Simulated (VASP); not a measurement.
Calculation: PBE GGA, VASP's PBE PAW potentials (set 64) (plane waves; VASP 6.6.1).

A VASP calculation is set up with these files.

### INCAR
```
# general
SYSTEM = C12Si4
PREC   = Accurate
ENCUT  = 500
LREAL  = Auto
LASPH  = .TRUE.

# electronic loop
EDIFF  = 1E-6
NELM   = 100
ALGO   = Normal

# smearing
ISMEAR = 0
SIGMA  = 0.05

# functional
GGA    = PE

# output
LWAVE  = .TRUE.
LCHARG = .FALSE.
```

File KPOINTS:
```
Automatic mesh
0
Gamma
4 4 4
0 0 0
```

File POSCAR:
```
C12Si4
1
    0.0000000000     4.0267905353     4.0267905353
    4.0702910974    -0.0199981882     4.0467887235
    4.0702910974     4.0467887235    -0.0199981882
Si C
4 12
Direct
  0.9978205306   0.0021794694   0.0021794694
  0.0950768096   0.6382321258   0.6382321258
  0.5318154739   0.4681845261   0.4681845261
  0.6284589389   0.6382321258   0.6382321258
  0.1247946636   0.1394551252   0.1394551252
  0.0063982194   0.0272263550   0.4844465355
  0.1306881638   0.1438622540   0.5947614183
  0.0063982194   0.4844465355   0.0272263550
  0.1306881638   0.5947614183   0.1438622540
  0.0224484894   0.4775515106   0.4775515106
  0.5009172975   0.9990827025   0.9990827025
  0.5962950862   0.1394551252   0.1394551252
  0.4819288901   0.0272263550   0.4844465355
  0.6321710819   0.0970586893   0.6385991469
  0.4819288901   0.4844465355   0.0272263550
  0.6321710819   0.6385991469   0.0970586893
```

POTCAR, in this order: Si C (PBE.64 set). Program: vasp_std.

The resulting files:

**OUTCAR**
```
 ion  position               nearest neighbor table
   1  0.998  0.002  0.002-  12 1.87   5 1.87   9 1.91   7 1.91
   2  0.095  0.638  0.638-   6 1.84   8 1.84  10 1.86   3 2.05   4 2.66   4 3.04
   3  0.532  0.468  0.468-  14 1.76  16 1.76   2 2.05   4 2.05
   4  0.628  0.638  0.638-  15 1.84  13 1.84  10 1.86   3 2.05   2 2.66   2 3.04
   5  0.125  0.139  0.139-   6 1.62   8 1.62  11 1.76   1 1.87
   6  0.006  0.027  0.484-   5 1.62   7 1.64  14 1.77   2 1.84
   7  0.131  0.144  0.595-  10 1.57   6 1.64  13 1.64   1 1.91
   8  0.006  0.484  0.027-   5 1.62   9 1.64  16 1.77   2 1.84
   9  0.131  0.595  0.144-  10 1.57   8 1.64  15 1.64   1 1.91
  10  0.022  0.478  0.478-   7 1.57   9 1.57   4 1.86   2 1.86
  11  0.501  0.999  0.999-  14 1.70  16 1.70   5 1.76  12 1.76
  12  0.596  0.139  0.139-  13 1.62  15 1.62  11 1.76   1 1.87
  13  0.482  0.027  0.484-  12 1.62   7 1.64  14 1.77   4 1.84
  14  0.632  0.097  0.639-  11 1.70   3 1.76  13 1.77   6 1.77
  15  0.482  0.484  0.027-  12 1.62   9 1.64  16 1.77   4 1.84
  16  0.632  0.639  0.097-  11 1.70   3 1.76  15 1.77   8 1.77
  LATTYP: Found a body centered orthorhombic cell.
 ALAT       =     5.6947417879
 B/A-ratio  =     1.0099325694
 C/A-ratio  =     1.4294910108
 Subroutine PRICEL returns:
 Original cell was already a primitive cell.
 Subroutine GETGRP returns: Found  4 space group operations
The static configuration has the point symmetry C_2v.
The dynamic configuration has the point symmetry C_2v.
 Subroutine INISYM returns: Found  4 space group operations
 Subroutine IBZKPT returns following result:
 Found     18 irreducible k-points:

 Following reciprocal coordinates:
            Coordinates               Weight
  0.000000  0.000000  0.000000      1.000000
  0.250000  0.000000  0.000000      4.000000
  0.500000  0.000000  0.000000      2.000000
  0.000000  0.250000  0.000000      4.000000
  0.250000  0.250000  0.000000      4.000000
  0.500000  0.250000 -0.000000      8.000000
 -0.250000  0.250000  0.000000      8.000000
  0.000000  0.500000  0.000000      2.000000
...
```

### OSZICAR
```
       N       E                     dE             d eps       ncg     rms          rms(c)
DAV:   1     0.202379916175E+03    0.20238E+03   -0.30597E+04  1476   0.140E+03
DAV:   2    -0.105525985903E+03   -0.30791E+03   -0.29010E+03  1824   0.249E+02
DAV:   3    -0.124491657932E+03   -0.18966E+02   -0.18680E+02  1880   0.599E+01
DAV:   4    -0.124940329682E+03   -0.44867E+00   -0.44622E+00  1864   0.943E+00
DAV:   5    -0.124954626173E+03   -0.14296E-01   -0.14286E-01  1904   0.159E+00    0.183E+01
DAV:   6    -0.119936613851E+03    0.50180E+01   -0.83842E+00  1807   0.126E+01    0.102E+01
DAV:   7    -0.119042320644E+03    0.89429E+00   -0.32009E+00  1912   0.803E+00    0.379E+00
DAV:   8    -0.119010674572E+03    0.31646E-01   -0.29457E-01  1863   0.266E+00    0.141E+00
DAV:   9    -0.119014256541E+03   -0.35820E-02   -0.41037E-02  1824   0.104E+00    0.455E-01
DAV:  10    -0.119014603424E+03   -0.34688E-03   -0.58500E-03  1847   0.392E-01    0.132E-01
DAV:  11    -0.119014800005E+03   -0.19658E-03   -0.82419E-04  1832   0.143E-01    0.445E-02
DAV:  12    -0.119014823727E+03   -0.23722E-04   -0.64813E-05  2008   0.450E-02    0.219E-02
DAV:  13    -0.119014840671E+03   -0.16943E-04   -0.27708E-05  1744   0.282E-02    0.780E-03
DAV:  14    -0.119014841826E+03   -0.11556E-05   -0.28619E-06  1472   0.102E-02    0.228E-03
DAV:  15    -0.119014841990E+03   -0.16349E-06   -0.96492E-07  1056   0.497E-03
   1 F= -.11901484E+03 E0= -.11901309E+03  d E =-.351000E-02
```

File OUTCAR:
```
------------------------ aborting loop because EDIFF is reached ----------------------------------------
  FORCE on cell =-STRESS in cart. coord.  units (eV):
  Direction    XX          YY          ZZ          XY          YZ          ZX
  --------------------------------------------------------------------------------------
  Total        0.0590844     -0.1169155     -0.1169155      0.0000000     -0.0088700      0.0000000
  in kB        0.7100967     -1.4051307     -1.4051307      0.0000000     -0.1066032      0.0000000
  external PRESSURE =      -0.7000549 kB  Pullay stress =       0.0000000 kB
  volume of cell :      133.31
      direct lattice vectors                 reciprocal lattice vectors
     0.000000000  4.026790535  4.026790535    -0.122841337  0.124168366  0.124168366
     4.070291097 -0.019998188  4.046788723     0.122841337 -0.122947184  0.122947184
     4.070291097  4.046788723 -0.019998188     0.122841337  0.122947184 -0.122947184
 POSITION                                       TOTAL-FORCE (eV/Angst)
 -----------------------------------------------------------------------------------
      0.01774      4.02679      4.02679        -0.021994      0.000000      0.000000
      5.19558      2.95288      2.95288         0.000548      0.029040      0.029040
      3.81129      4.02679      4.02679        -0.012424     -0.000000     -0.000000
      5.19558      5.10070      5.10070         0.000548     -0.029040     -0.029040
      1.13525      1.06408      1.06408         0.004280     -0.004738     -0.004738
      2.08266      1.98567      0.12626        -0.004520     -0.003683     -0.020712
      3.00641      2.93025      1.09654         0.027080     -0.003222      0.003222
      2.08266      0.12626      1.98567        -0.004520     -0.020712     -0.003683
      3.00641      1.09654      2.93025         0.027080      0.003222     -0.003222
      3.88755      2.01340      2.01340        -0.014581     -0.000000     -0.000000
      8.13311      6.04019      6.04019        -0.064854      0.000000      0.000000
      1.13525      2.96271      2.96271         0.004280      0.004738      0.004738
      2.08266      3.90053      2.04112        -0.004520      0.020712      0.003683
      2.99434      5.12796      2.92563         0.034058     -0.003582      0.003582
      2.08266      2.04112      3.90053        -0.004520      0.003683      0.020712
      2.99434      2.92563      5.12796         0.034058      0.003582     -0.003582
 -----------------------------------------------------------------------------------
    total drift:                                0.036602      0.000000      0.000000
  FREE ENERGIE OF THE ION-ELECTRON SYSTEM (eV)
  ---------------------------------------------------
  free  energy   TOTEN  =      -119.0148419896 eV

  energy  without entropy=     -119.0113319859  energy(sigma->0) =     -119.01308699
```
(Selected blocks of OUTCAR.)
